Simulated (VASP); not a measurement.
Set up this calculation in VASP 6.6.1, as the native input.

```
Task                   : single point
Functional             : PBEsol
Potentials or basis    : VASP PAW PBE potentials, release 64 (Ac, C)
Cutoff                 : 520 eV
k mesh                 : 6 × 6 × 6
Occupations            : gaussian, width 0.05 eV
Spin                   : no spin polarisation
Dipole correction      : no
Further INCAR settings : ALGO = Normal; EDIFF = 1e-06; NBANDS = 14
```

The structure of AcC lies in POSCAR:

```
AcC
1.0
    0.0000000000      2.9532864647      2.9532864647
    2.9532864647      0.0000000000      2.9532864647
    2.9532864647      2.9532864647      0.0000000000
Ac C
1 1
Direct
    0.5000000000      0.5000000000      0.5000000000
    0.0000000000      0.0000000000      0.0000000000
```

The cell comes from a database or a generator and needn't be the stable form of this composition.

These files were run (other wordings do the same):

INCAR

```
SYSTEM = AcC
PREC     = Accurate       ! precision mode
ENCUT    = 520            ! plane-wave cutoff, eV
EDIFF    = 1E-6           ! SCF threshold, eV
ISMEAR   = 0              ! smearing method
SIGMA    = 0.05           ! smearing width, eV
LREAL    = .FALSE.        ! projectors in reciprocal space
LASPH    = .TRUE.         ! aspherical terms in the spheres
NELM     = 100            ! most SCF steps
ALGO     = Normal         ! electronic algorithm
ISIF     = 2              ! what is computed and relaxed
LWAVE    = .FALSE.        ! write WAVECAR
LCHARG   = .TRUE.         ! write CHGCAR
GGA      = PS             ! functional
LELF     = .TRUE.         ! ELF
LVHAR    = .TRUE.       
NBANDS   = 14             ! bands
```

KPOINTS

```
regular mesh
0
G
  6 6 6
  0 0 0
```

Potentials or basis: VASP PAW PBE potentials, release 64 (Ac, C).

The run is started by

```sh
$ cat potpaw_PBE.64/Ac/POTCAR potpaw_PBE.64/C/POTCAR > POTCAR
$ mpirun -np 1 vasp_std > vasp.out
```

Results of the run:

```
Pressure               : -10.2 GPa
Band gap on the k mesh : none (metal or under the smearing width)
```

Caveat: the PAW data sets were made with another functional, which shifts forces and pressure a little; spin-orbit coupling is left out, which moves the levels of the heavy elements.

It took 12 s on 1 thread of AMD EPYC 9R45 (Zen 5) (shared host), peak memory 0.15 GiB.
